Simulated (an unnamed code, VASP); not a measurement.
## Cross-check of SnO2 between VASP and the unnamed code

Wanted: the spread between two codes on one cell, functional and k mesh. Of the first pair: The cell is taken from a series of runs on this material, whose earlier steps may have relaxed, scaled, displaced or heated it; both programs get it as it stands.

Method: plane waves, with VASP 6.6.1 beside it; PBE, in the unnamed code.

## (1) Set-up

The cell holds 3 atoms: 1 Sn and 2 O. Cell: a = 3.320 Å, b = 3.320 Å, c = 20.000 Å, α = 90.0°, β = 90.0°, γ = 120.0°. Vacuum lies along c.

## (2) the unnamed code: single point, PBE, pair 1

The unnamed code runs on its PAW soft_1 files.

With cell and atoms fixed, the geometry can't cause a difference; cores, projectors, grids and the points listed under the comparison can.

The input, input.yaml:

```yaml
crystal:
  lattice:
    - [3.32, 0.0, 0.0]
    - [-1.66, 2.8752, 0.0]
    - [0.0, 0.0, 20.0]
  atoms:
    - { symbol: Sn, position: [0.0, 0.0, 0.5] }
    - { symbol: O, position: [0.333333, 0.666667, 0.55635] }
    - { symbol: O, position: [0.666667, 0.333333, 0.44365] }
  periodic: [true, true, false]
kpoints:
  mp_grid: { grid: [6, 6, 1] }
hamiltonian:
  xc: pbe
  pseudopotentials: { kind: paw, paw: { folder: soft_1 } }
scf:
  occupations: { method: gaussian, width: 0.1 }
output:
  forces: true
  stress: true
  eigenvalues: true
```

On the command line:

```sh
$ dft run input.yaml --threads 4 --pin off --max-ram 16384MiB --backend cpu --events-out ev --progress --plain --runs-dir out
```

Numbers of over 12 decimals in the logs are rounded to 6 here.

Log:

```text
Warning: crystal.periodic: the lattice vector that does not repeat stood 0.000° off the slab's normal, 20.000 Å along it as the deck builds it. The run solves the slab on a vector along the normal, 28.308 Å long, with every atom where it was (on the deck's vector they left 17.75 Å outside them, and the widest stretch free of ions among them is 1.13 Å). A fractional position that the run reports is one of the run's ce [...]
Warning: the atoms were moved onto the symmetric positions of the space group found under crystal.symmetry.tolerance 1.0e-5 (fractional; no operation is sought that the atoms, as they stand in a round, miss by more than twice it, and no atom is moved by as much as it), and the run uses the moved positions. Before a round's move an operation carried an atom to 3.32e-6 Å from where it should land, the largest such dist [...]
crystal.periodic: the lattice vector that does not repeat stood 0.000° off the slab's normal, 20.000 Å along it as the deck builds it. The run solves the slab on a vector along the normal, 28.308 Å long, with every atom where it was (on the deck's vector they left 17.75 Å outside them, and the widest stretch free of ions among them is 1.13 Å). A fractional position that the run reports is one of the run's cell, which [...]
Engine: dft, aarch64-unknown-linux-gnu
Pseudopotentials: kind: paw
Pseudopotential: Sn, paw, valence charge 14, recommended cutoff 420 eV (normal), soft_1/Sn.paw
Pseudopotential: O, paw, valence charge 6, recommended cutoff 420 eV (normal), soft_1/O.paw
Functional definition: PBE
  parameter kappa = 0.804
  parameter beta = 0.066725
  exchange = pbe_x(kappa = kappa, mu = beta*pi^2/3)
  correlation = pbe_c(beta = beta)
Crystal: 3 atoms, lattice volume = 270.219 Å³
Basis set: ecut = 420 eV, 5375 PW (Γ), exchange–correlation on 48×48×384 points (8 copies of the dense FFT grid, shifted against one another)
Bands: 17, of which v1, the nominal top of the filled ones, is band 13 counted from 1 (12 counted from 0)
Symmetry: 12 space group operations
Space group: P-3m1 (ITA 164), of the structure as read, at distance tolerance 6.5e-5 Å
k-points: 7 of 36
Non-local potential: Sn, projectors of the file, l = 0: 2, l = 1: 2, l = 2: 2, l = 3: 1
Non-local potential: O, projectors of the file, l = 0: 2, l = 1: 2, l = 2: 1
PAW form: soft (Blöchl's): semilocal exchange-correlation on the pseudo side does not see the compensation charge
PAW one-centre angular grid: Sn, 590 points (default); XC on 64 Gauss nodes
PAW one-centre angular grid: O, 110 points (default); XC on 64 Gauss nodes
Initial density: superposition of atomic densities (neutral atoms: chi_scale 0, normalization atom)
Initial wavefunctions: pseudopotential atomic-orbital guess
Functional: x = pbe(κ = 0.804, μ = 0.219515), c = pbe(β = 0.066725)
SCF iter   1: F=—  HF=-7161.005285 eV  |F-HF|=—  |Δ(HF+E_count)|=         —  Δρ=5.77e-2  dr2=1.06e1  ethr=3.10e-3  ⟨swp⟩=9.9  Hψ=885  notcnv=0
preconditioner: auto → none  [insulator: Δε(μ)=3.507 eV  Ē_g=18.211 eV  σ=0.100 eV  W_gap=1.00  n_scr=16 (ndim 8)  ℏωp=11.5 eV  f_vac=0.802  D(μ)=0.00/eV (n_scr^D=0)  ε∞_Penn≈1.4]
SCF iter   2: F=—  HF=-7159.612840 eV  |F-HF|=—  |Δ(HF+E_count)|=    1.39e0  Δρ=5.09e-2  dr2=5.21e0  ethr=3.10e-3  ⟨swp⟩=5.3  Hψ=456  notcnv=0
SCF iter   3: F=—  HF=-7158.283034 eV  |F-HF|=—  |Δ(HF+E_count)|=    1.33e0  Δρ=9.76e-3  dr2=1.26e-1  ethr=3.10e-3  ⟨swp⟩=4.7  Hψ=409  notcnv=0
SCF iter   4: F=—  HF=-7158.270959 eV  |F-HF|=—  |Δ(HF+E_count)|=   1.21e-2  Δρ=1.68e-3  dr2=5.30e-3  ethr=4.86e-4  ⟨swp⟩=3.4  Hψ=295  notcnv=0
SCF iter   5: F=—  HF=-7158.268677 eV  |F-HF|=—  |Δ(HF+E_count)|=   2.28e-3  Δρ=5.42e-4  dr2=3.24e-4  ethr=2.04e-5  ⟨swp⟩=3.1  Hψ=243  notcnv=0
SCF iter   6: F=—  HF=-7158.268536 eV  |F-HF|=—  |Δ(HF+E_count)|=   1.41e-4  Δρ=1.46e-4  dr2=3.18e-5  ethr=1.25e-6  ⟨swp⟩=3.1  Hψ=276  notcnv=0
SCF iter   7: F=—  HF=-7158.268553 eV  |F-HF|=—  |Δ(HF+E_count)|=   1.74e-5  Δρ=3.18e-5  dr2=1.59e-6  ethr=1.22e-7  ⟨swp⟩=3.0  Hψ=247  notcnv=0
SCF iter   8: F=-7158.268554 eV  HF=-7158.268554 eV  |F-HF|=9.02e-9  |Δ(HF+E_count)|=   7.72e-7  Δρ=4.35e-6  dr2=2.24e-8  ethr=3.85e-10  ⟨swp⟩=12.1  Hψ=1012  notcnv=0
SCF 1 converged in 8 iterations: F = -7158.268554 eV  dr2 = 2.24e-8
  greatest PAW one-centre occupation: 0.995 electrons in one spin orbital (limit 2), on the Sn atom at site 0 (counted from 0), in its partial waves of l = 2
SCF converged after 8 iterations
Free energy (F): -7158.268554 eV
Harris-Foulkes:  -7158.268554 eV  (|F-HF|=9.02e-9)
Internal energy: -7158.268554 eV  (E = F + TS)
E sigma→0 (E₀):  -7158.268554 eV
Fermi energy:    -7.540995 eV
--- Per-component energies (eV) ---
  E_band       = -507.373428
  E_kinetic    = 498.121278
  E_local      = -40294.875124  (includes V_loc(G=0)·N_el)
  E_nonlocal   = 248.368714
  E_hartree    = 19856.147673
  E_xc         = -265.889396
  E_vxc        = -258.994449  (∫ρ·V_xc dr)
  E_paw        = -4696.243035  (= ΣΔE_a)
  E_vpaw       = -412.284803  (= ΣTr[D̂ρ^β])
  E_aug_tail   = 0.001714  (compensation charges beyond the density's cutoff)
  E_ewald      = 17496.099622
  E_smearing   = -0.000000  (= −TS)
  E_closure    = 0.000000  (closes the sum)
  Σ components = -7158.268554   (vs F -7158.268554, Δ=0.00e0)
--- Forces (eV/Å), atoms counted from 1 ---
  atom   1  Sn     0.00000000     0.00000000     0.00000000
  atom   2  O     -0.00000000     0.00000000    -1.69375507
  atom   3  O     -0.00000000     0.00000000     1.69375507
  max |Σ_I F_I| component: 1.85e-17 eV/Å
--- 2D stress c σ (N/m, compression-positive) ---
       -7.368270      -0.000000       0.000000
        0.000000      -7.368270       0.000000
        0.000000       0.000000       0.000000
  P = ½ c Tr σ = -7.3683 N/m
--- Band table (eV; the first three rows and the last of 7) ---
  k-point 0: bands = [... 9 lower, -9.4027, -9.0855, -9.0855, -8.8768, -6.5011, -3.3651, -0.2561, -0.2048]
  k-point 1: bands = [... 9 lower, -9.8558, -9.4981, -8.9487, -8.7147, -5.5935, -2.4476, -0.0734, 0.2887]
  k-point 2: bands = [... 9 lower, -10.4880, -9.7183, -8.9056, -8.6489, -4.5442, -1.8551, 0.1789, 1.6108]
  k-point 6: bands = [... 9 lower, -11.5816, -10.7674, -8.7342, -8.7342, -3.6952, 0.1248, 0.1248, 0.7772]
```

Run time: 1.3 s. Hardware: 4 threads of Arm Neoverse V2, shared host; peak memory 0.46 GiB.

## (3) VASP: single point, PBE, pair 1

The same cell, functional, mesh and smearing now go to VASP, with its own data sets.

Lines of VASP's logs that name or quote its potential files are left out.

The input, INCAR:

```
SYSTEM = SnO2
PREC = Accurate
ENCUT = 520
EDIFF = 1E-06
NELM = 120
ISMEAR = 0
SIGMA = 0.1
LREAL = .FALSE.
ALGO = Normal
GGA = PE
NBANDS = 19
LORBIT = 11
LWAVE = .FALSE.
LCHARG = .FALSE.
ISIF = 2
LDIPOL = .TRUE.
IDIPOL = 3
DIPOL = 0.5 0.5 0.5
LVHAR = .TRUE.
LASPH = .TRUE.
GGA_COMPAT = .FALSE.
EFERMI = MIDGAP
NELMDL = -8
KPAR = 2
```

The input, POSCAR:

```
SnO2
1.0
    3.3200000000      0.0000000000      0.0000000000
   -1.6600000000      2.8752000000      0.0000000000
    0.0000000000      0.0000000000     20.0000000000
Sn O
1 2
Direct
    0.0000000000      0.0000000000      0.5000000000
    0.3333333333      0.6666666667      0.5563500000
    0.6666666667      0.3333333333      0.4436500000
```

The input, KPOINTS:

```
Automatic mesh
0
Gamma
6 6 1
0 0 0
```

PAW data sets: Sn_d and O (PBE family, release 64).

On the command line:

```sh
$ mpirun -np 2 vasp_std
```

Log:

```text
[banner, memory and clock lines left out]
running    2 mpi-ranks, on    1 nodes
 distrk:  each k-point on    1 cores,    2 groups
 distr:  one band on    1 cores,    1 groups

 POSCAR found type information on POSCAR SnO
 POSCAR found :  2 types and       3 ions
 LDA part: xc-table for (Slater+PW92), standard interpolation
 POSCAR, INCAR and KPOINTS ok, starting setup
 FFT: planning ... GRIDC
 FFT: planning ... GRID_SOFT
 FFT: planning ... GRID
 WAVECAR not read
 entering main loop
       N       E                     dE             d eps       ncg     rms          rms(c)
DAV:   1     0.231855008355E+03    0.23186E+03   -0.12218E+04   282   0.120E+03
DAV:   2     0.831505348091E+01   -0.22354E+03   -0.21808E+03   379   0.300E+02
DAV:   3    -0.197844673445E+02   -0.28100E+02   -0.27970E+02   328   0.128E+02
DAV:   4    -0.206136069864E+02   -0.82914E+00   -0.82820E+00   369   0.262E+01
DAV:   5    -0.206310701729E+02   -0.17463E-01   -0.17463E-01   370   0.355E+00
DAV:   6    -0.206314520018E+02   -0.38183E-03   -0.38183E-03   358   0.455E-01
DAV:   7    -0.206314778661E+02   -0.25864E-04   -0.25864E-04   405   0.964E-02
DAV:   8    -0.206314779955E+02   -0.12934E-06   -0.12923E-06   312   0.725E-03    0.994E+00
DAV:   9    -0.178895718202E+02    0.27419E+01   -0.14302E+01   407   0.609E+01    0.435E+00
DAV:  10    -0.178846396720E+02    0.49321E-02   -0.11677E+00   269   0.728E+00    0.220E+00
DAV:  11    -0.178647159855E+02    0.19924E-01   -0.13799E-01   322   0.313E+00    0.698E-01
DAV:  12    -0.178612836012E+02    0.34324E-02   -0.19548E-02   401   0.182E+00    0.112E-01
DAV:  13    -0.178620432068E+02   -0.75961E-03   -0.28078E-03   305   0.582E-01    0.577E-02
DAV:  14    -0.178620477205E+02   -0.45138E-05   -0.41973E-04   405   0.227E-01    0.208E-02
DAV:  15    -0.178620803982E+02   -0.32678E-04   -0.34992E-05   346   0.455E-02    0.118E-02
DAV:  16    -0.178620891643E+02   -0.87661E-05   -0.34565E-06   365   0.139E-02    0.340E-03
DAV:  17    -0.178621052253E+02   -0.16061E-04   -0.13326E-06   282   0.142E-02    0.224E-03
DAV:  18    -0.178621159708E+02   -0.10746E-04   -0.20634E-07   266   0.373E-03    0.185E-03
DAV:  19    -0.178621302404E+02   -0.14270E-04   -0.23846E-07   249   0.383E-03    0.598E-04
DAV:  20    -0.178621324329E+02   -0.21925E-05   -0.59513E-08   252   0.211E-03    0.546E-04
DAV:  21    -0.178621331447E+02   -0.71186E-06   -0.19771E-08   252   0.179E-03
   1 F= -.17862133E+02 E0= -.17862133E+02  d E =-.564444E-48
```

OUTCAR, selected parts (step 3):

```text
ion  position               nearest neighbor table
   1  0.000  0.000  0.500-   2 2.22   3 2.22   3 2.22   2 2.22   3 2.22   2 2.22
   2  0.333  0.667  0.556-   1 2.22   1 2.22   1 2.22
   3  0.667  0.333  0.444-   1 2.22   1 2.22   1 2.22

  LATTYP: Found a hexagonal cell.
 ALAT       =     3.3200000000
 C/A-ratio  =     6.0240963855

 Subroutine GETGRP returns: Found 12 space group operations
 (whereof 12 operations were pure point group operations)

The static configuration has the point symmetry D_3d.

 Found      7 irreducible k-points:

   k-points           NKPTS =      7   k-points in BZ     NKDIM =      7   number of bands    NBANDS=     19

   dimension x,y,z NGX =    28 NGY =   28 NGZ =  150
   dimension x,y,z NGXF=    56 NGYF=   56 NGZF=  300

   ENCUT  =  520.0 eV  38.22 Ry    6.18 a.u.   6.17  6.17 37.19*2*pi/ulx,y,z

   NELECT =      26.0000    total number of electrons

 k-points in reciprocal lattice and weights: Automatic mesh
   0.00000000  0.00000000  0.00000000       0.028
   0.16666667  0.00000000  0.00000000       0.167
   0.33333333  0.00000000  0.00000000       0.167
   0.50000000  0.00000000  0.00000000       0.083
   0.16666667  0.16666667  0.00000000       0.167
   0.33333333  0.16666667  0.00000000       0.333
   0.33333333  0.33333333  0.00000000       0.056

 dipolmoment           0.000000      0.000000      0.000000 electrons x Angstroem

 average (electrostatic) potential at core
       1-111.2455       2 -79.2511       3 -79.2511

 E-fermi :  -4.8583

 k-point     1 :       0.0000    0.0000    0.0000
  band No.  band energies     occupation
    ...
      9      -6.7131      2.00000
     10      -6.7131      2.00000
     11      -6.3961      2.00000
     12      -6.3961      2.00000
     13      -6.1815      2.00000
     14      -3.8229      0.00000
     15      -0.6795      0.00000
     16       2.4279      0.00000
     17       2.5559      0.00000
     18       3.0830      0.00000
    ...

 k-point     2 :       0.1667    0.0000    0.0000
  band No.  band energies     occupation
    ...
      9      -7.6718      2.00000
     10      -7.1670      2.00000
     11      -6.8078      2.00000
     12      -6.2588      2.00000
     13      -6.0164      2.00000
     14      -2.9127      0.00000
     15       0.2382      0.00000
     16       2.6220      0.00000
     17       3.0452      0.00000
     18       3.2697      0.00000
    ...

 k-point     3 :       0.3333    0.0000    0.0000
  band No.  band energies     occupation
    ...
      9      -8.9426      2.00000
     10      -7.8001      2.00000
     11      -7.0210      2.00000
     12      -6.2150      2.00000
     13      -5.9495      2.00000
     14      -1.8624      0.00000
     15       0.8219      0.00000
     16       2.8649      0.00000
     17       4.3079      0.00000
     18       4.4768      0.00000
    ...

  Total       -4.2450390     -4.2450262     -3.7659389      0.0000000      0.0000000      0.0000000
  in kB      -35.6251032    -35.6249956    -31.6044117      0.0000000      0.0000000      0.0000000
  external PRESSURE =     -34.2848368 kB  Pullay stress =       0.0000000 kB

  energy-cutoff  :      520.00
  volume of cell :      190.91
      direct lattice vectors                 reciprocal lattice vectors
     3.320000000  0.000000000  0.000000000     0.301204819  0.173900946  0.000000000
    -1.660000000  2.875200000  0.000000000     0.000000000  0.347801892  0.000000000
     0.000000000  0.000000000 20.000000000     0.000000000  0.000000000  0.050000000

 POSITION                                       TOTAL-FORCE (eV/Angst)
 -----------------------------------------------------------------------------------
      0.00000      0.00000     10.00000         0.000000     -0.000000     -0.000000
     -0.00000      1.91680     11.12700         0.000000     -0.000000     -1.646417
      1.66000      0.95840      8.87300        -0.000000      0.000000      1.646417
 -----------------------------------------------------------------------------------
    total drift:                                0.000000      0.000000      0.000000

  FREE ENERGIE OF THE ION-ELECTRON SYSTEM (eV)
  ---------------------------------------------------
  free  energy   TOTEN  =       -17.8621331447 eV

  energy  without entropy=      -17.8621331447  energy(sigma->0) =      -17.86213314

 vacuum level on the upper side and lower side of the slab         2.703         2.703

 total charge
# of ion       s       p       d       tot
------------------------------------------
    1        0.942   0.887  10.194  12.023
    2        1.584   3.322   0.000   4.906
    3        1.584   3.322   0.000   4.906
--------------------------------------------------
tot          4.111   7.531  10.194  21.836

[... 3 further parts left out ...]
```

The run ends at a pressure of -3.43 GPa, with forces up to 1.6 eV/Å.

## (4) Side by side

Known differences besides the potentials themselves: the unnamed code cuts the interaction across the vacuum, VASP repeats the sheet with a dipole correction (LDIPOL); the cutoff is 420 eV in the unnamed code and 520 eV in VASP. Total energies have different zeros and are not compared.

The two programs side by side:

| quantity | unnamed code | VASP | difference |
| --- | --- | --- | --- |
| gap on the k mesh (eV) | 2.092 | 2.071 | +0.021 |

Forces (eV/Å; atoms numbered as in POSCAR):

| atom | unnamed code x, y, z | VASP x, y, z |
| --- | --- | --- |
| Sn1 | 0.000, 0.000, 0.000 | 0.000, 0.000, 0.000 |
| O2 | 0.000, 0.000, -1.694 | 0.000, 0.000, -1.646 |
| O3 | 0.000, 0.000, 1.694 | 0.000, 0.000, 1.646 |

The forces differ by 22 meV/Å r.m.s., which is 2.9 % of the r.m.s. force of 0.776 eV/Å (both taken over all components). A gap on the mesh is an upper bound, since the band edges may lie between its points. Where the cell holds vacuum, a pressure given here is an average over it and none of the material.

## (5) the unnamed code: relaxation, PBE

The two programs are compared at the cell with which this relaxation starts, whose forces are those of its first step.

The structure compared here is the start of the unnamed-code relaxation; VASP solves that cell, so the two are compared at the walk's first step.

input.yaml, the sections that differ from step 2:

```yaml
crystal:
  lattice:
    - [3.162731471, 0.0, 0.0]
    - [-1.5813657355, 2.7390057993, 0.0]
    - [0.0, 0.0, 28.308]
  atoms:
    - { symbol: Sn, position: [0.0, 0.0, 0.3532570298] }
    - { symbol: O, position: [0.3333333333, 0.6666666667, 0.3895014421] }
    - { symbol: O, position: [0.6666666667, 0.3333333333, 0.3170126175] }
  periodic: [true, true, false]
kpoints:
  mp_grid: { grid: [9, 9, 1] }
scf:
  occupations: { method: fixed }
relax:
  adjacent_minimum: "off"
  f_tol: 0.001
  max_steps: 60
# hamiltonian, output: as in step 2
```

On the command line:

```sh
$ dft run input.yaml --threads 4 --pin off --max-ram 16384MiB --backend cpu --events-out ev --progress --plain --runs-dir out
```

Log:

```text
[...]
--- Relaxed structure (4 steps of the walk, 4 accepted, 0 SCFs on fresh bases) ---
  F+E_penalty+E_count = -7158.57567069 eV   max|allowed force component| = 8.079e-6 eV/Å
  cell:  # Å, volume = 245.2248 Å³
    - [3.162731, 0.0, 0.0]
    - [-1.581366, 2.739006, 0.0]
    - [0.0, 0.0, 28.308]
  atoms:
    - { symbol: Sn, position: [0, 0, 0.3532570298] }
    - { symbol: O, position: [0.333333, 0.666667, 0.390025] }
    - { symbol: O, position: [0.666667, 0.333333, 0.316489] }
[key lines of the parts left out:]
SCF converged after 5 iterations
Free energy (F): -7158.575671 eV
Fermi energy:    -8.522285 eV
P = ½ c Tr σ = 3.5582 N/m
```

It took 3.9 s on 4 threads of Arm Neoverse V2, shared host; peak memory 0.48 GiB.

## (6) VASP: single point, PBE, start cell, pair 2

The same cell, functional and mesh now go to VASP, with its own data sets.

Edit INCAR of step 3 so:

```diff
@@ -6,3 +6,3 @@
 ISMEAR = 0
-SIGMA = 0.1
+SIGMA = 0.01
 LREAL = .FALSE.
@@ -17,3 +17,3 @@
 IDIPOL = 3
-DIPOL = 0.5 0.5 0.5
+DIPOL = 0.5 0.5 0.353
 LVHAR = .TRUE.
```

The input, POSCAR:

```
SnO2
1.0
    3.1627314710      0.0000000000      0.0000000000
   -1.5813657355      2.7390057993      0.0000000000
    0.0000000000      0.0000000000     28.3080000000
Sn O
1 2
Direct
    0.0000000000      0.0000000000      0.3532570298
    0.3333333333      0.6666666667      0.3895014483
    0.6666666667      0.3333333333      0.3170126112
```

The input, KPOINTS:

```
Automatic mesh
0
Gamma
9 9 1
0 0 0
```

On the command line:

```sh
$ mpirun -np 2 vasp_std
```

Log:

```text
[... set-up lines as in an earlier step ...]
 entering main loop
       N       E                     dE             d eps       ncg     rms          rms(c)
DAV:   1     0.232727001364E+03    0.23273E+03   -0.11693E+04   544   0.112E+03
DAV:   2     0.129098257182E+02   -0.21982E+03   -0.21332E+03   626   0.273E+02
DAV:   3    -0.204321929693E+02   -0.33342E+02   -0.33261E+02   605   0.127E+02
DAV:   4    -0.211102701103E+02   -0.67808E+00   -0.67777E+00   617   0.212E+01
[...]
DAV:  22    -0.181320247337E+02   -0.13651E-05   -0.13794E-08   552   0.926E-04    0.168E-04
DAV:  23    -0.181320262228E+02   -0.14891E-05   -0.12616E-08   452   0.680E-04    0.544E-05
DAV:  24    -0.181320267262E+02   -0.50345E-06   -0.51215E-09   465   0.710E-04
   1 F= -.18132027E+02 E0= -.18132027E+02  d E =0.000000E+00
```

Parts of OUTCAR (step 6):

```text
  Total        2.4738341      2.4738341      0.5122727      0.0000000      0.0000000      0.0000000
  in kB       16.1628035     16.1628035      3.3469354      0.0000000      0.0000000      0.0000000
  external PRESSURE =      11.8908474 kB  Pullay stress =       0.0000000 kB

 POSITION                                       TOTAL-FORCE (eV/Angst)
 -----------------------------------------------------------------------------------
      0.00000      0.00000     10.00000        -0.000000      0.000000      0.000000
     -0.00000      1.82600     11.02601         0.000000     -0.000000      0.277063
      1.58137      0.91300      8.97399        -0.000000      0.000000     -0.277063
 -----------------------------------------------------------------------------------
    total drift:                                0.000000      0.000000      0.000220

  FREE ENERGIE OF THE ION-ELECTRON SYSTEM (eV)
  ---------------------------------------------------
  free  energy   TOTEN  =       -18.1320267262 eV

  energy  without entropy=      -18.1320267262  energy(sigma->0) =      -18.13202673

[... 3 further parts left out ...]
[key lines of the parts left out:]
E-fermi :  -4.9556
```

The run ends at a pressure of 1.19 GPa, with forces up to 0.28 eV/Å.

(Part 1 of 2 ends here.)

[Lines on the potential files, build, host, timing and source positions are cut from VASP's logs without a mark.]

[Logs are printed without paths, hosts, clocks, repeated set-up lines and the standing remarks that a program may print on its own settings, such as how far it seeks lower states.]

[Hosts, paths, dates, database ids (printed as entryN), source tags and the programs' standing remarks are cut or masked in the printed files.]

[VASP runs that did not converge can be left out without a line of their own.]
